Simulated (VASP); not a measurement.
Write the native input for VASP 6.6.1 that does the following.

```
Task                   : relaxation of cell and atoms
Functional             : LDA
Potentials or basis    : VASP PAW LDA potentials, release 64 (B, Si)
Cutoff                 : 420 eV
k mesh                 : 2 × 2 × 2
Occupations            : gaussian, width 0.1 eV
Spin                   : no spin polarisation
Clamp                  : in-plane edges of pure Si
Further INCAR settings : ALGO = Fast; EDIFF = 1e-06; IBRION = 2; EDIFFG = -0.01; NSW = 60; ISIF = 3
```

The structure of Si29B3 (a cell with a defect) lies in POSCAR:

```
Si29B3
1.0
   10.8100000000      0.0000000000      0.0000000000
    0.0000000000     10.8100000000      0.0000000000
    0.0000000000      0.0000000000     10.8100000000
B Si
6 58
Direct
    0.5000000000      0.5000000000      0.0000000000
    0.7500000000      0.5000000000      0.2500000000
    0.1250000000      0.3750000000      0.8750000000
    0.3750000000      0.1250000000      0.3750000000
    0.3750000000      0.8750000000      0.6250000000
    0.0000000000      0.2500000000      0.2500000000
    0.0000000000      0.0000000000      0.0000000000
    0.2500000000      0.0000000000      0.2500000000
    0.2500000000      0.2500000000      0.0000000000
    0.1250000000      0.1250000000      0.1250000000
    0.1250000000      0.3750000000      0.3750000000
    0.3750000000      0.3750000000      0.1250000000
    0.0000000000      0.0000000000      0.5000000000
    0.0000000000      0.2500000000      0.7500000000
    0.2500000000      0.0000000000      0.7500000000
    0.2500000000      0.2500000000      0.5000000000
    0.1250000000      0.1250000000      0.6250000000
    0.3750000000      0.1250000000      0.8750000000
    0.3750000000      0.3750000000      0.6250000000
    0.0000000000      0.5000000000      0.0000000000
    0.0000000000      0.7500000000      0.2500000000
    0.2500000000      0.5000000000      0.2500000000
    0.2500000000      0.7500000000      0.0000000000
    0.1250000000      0.6250000000      0.1250000000
    0.1250000000      0.8750000000      0.3750000000
    0.3750000000      0.6250000000      0.3750000000
    0.3750000000      0.8750000000      0.1250000000
    0.0000000000      0.5000000000      0.5000000000
    0.0000000000      0.7500000000      0.7500000000
    0.2500000000      0.5000000000      0.7500000000
    0.2500000000      0.7500000000      0.5000000000
    0.1250000000      0.6250000000      0.6250000000
    0.1250000000      0.8750000000      0.8750000000
    0.3750000000      0.6250000000      0.8750000000
    0.5000000000      0.0000000000      0.0000000000
    0.5000000000      0.2500000000      0.2500000000
    0.7500000000      0.0000000000      0.2500000000
    0.7500000000      0.2500000000      0.0000000000
    0.6250000000      0.1250000000      0.1250000000
    0.6250000000      0.3750000000      0.3750000000
    0.8750000000      0.1250000000      0.3750000000
    0.8750000000      0.3750000000      0.1250000000
    0.5000000000      0.0000000000      0.5000000000
    0.5000000000      0.2500000000      0.7500000000
    0.7500000000      0.0000000000      0.7500000000
    0.7500000000      0.2500000000      0.5000000000
    0.6250000000      0.1250000000      0.6250000000
    0.6250000000      0.3750000000      0.8750000000
    0.8750000000      0.1250000000      0.8750000000
    0.8750000000      0.3750000000      0.6250000000
    0.5000000000      0.7500000000      0.2500000000
    0.7500000000      0.7500000000      0.0000000000
    0.6250000000      0.6250000000      0.1250000000
    0.6250000000      0.8750000000      0.3750000000
    0.8750000000      0.6250000000      0.3750000000
    0.8750000000      0.8750000000      0.1250000000
    0.5000000000      0.5000000000      0.5000000000
    0.5000000000      0.7500000000      0.7500000000
    0.7500000000      0.5000000000      0.7500000000
    0.7500000000      0.7500000000      0.5000000000
    0.6250000000      0.6250000000      0.6250000000
    0.6250000000      0.8750000000      0.8750000000
    0.8750000000      0.6250000000      0.8750000000
    0.8750000000      0.8750000000      0.6250000000
```

The cell was built by a generator and needn't be a form met in nature.

The input as run:

INCAR

```
SYSTEM = Si29B3
PREC = Accurate
ENCUT = 420
EDIFF = 1E-6
ISMEAR = 0
SIGMA = 0.1
LREAL = .False.
LASPH = .True.
NELM = 80
ALGO = Fast
ISIF = 3
LWAVE = .False.
LCHARG = .False.
GGA = CA
IBRION = 2
NSW = 60
EDIFFG = -0.01
LATTICE_CONSTRAINTS = .FALSE. .FALSE. .TRUE.
```

KPOINTS

```
regular mesh
0
Gamma
  2 2 2
  0 0 0
```

Potentials or basis: VASP PAW LDA potentials, release 64 (B, Si).

Command:

```console
$ cat potpaw_LDA.64/B/POTCAR potpaw_LDA.64/Si/POTCAR > POTCAR
$ mpirun -np 4 vasp_std > vasp.out
```

Results of the run:

```
Relaxed volume                         : 18.57 Å³/atom
Relaxed cell                           : a = 10.810 Å, b = 10.810 Å, c = 10.169 Å, α = 90.00°, β = 90.00°, γ = 90.00°
Space group after relaxing (to 0.05 Å) : P1 (No. 1)
Energy gained by relaxing              : 131.7 meV/atom
Ionic steps                            : 19
Pressure after relaxing                : -2.8 GPa
Largest force after relaxing           : 0.006 eV/Å
Band gap on the k mesh                 : none (metal or under the smearing width)
```

Wall time 2.3 h on 4 MPI ranks on Intel(R) Xeon(R) Platinum 8259CL CPU @ 2.50GHz (Skylake/Cascade Lake), on a shared host, peak memory 0.49 GiB a rank.
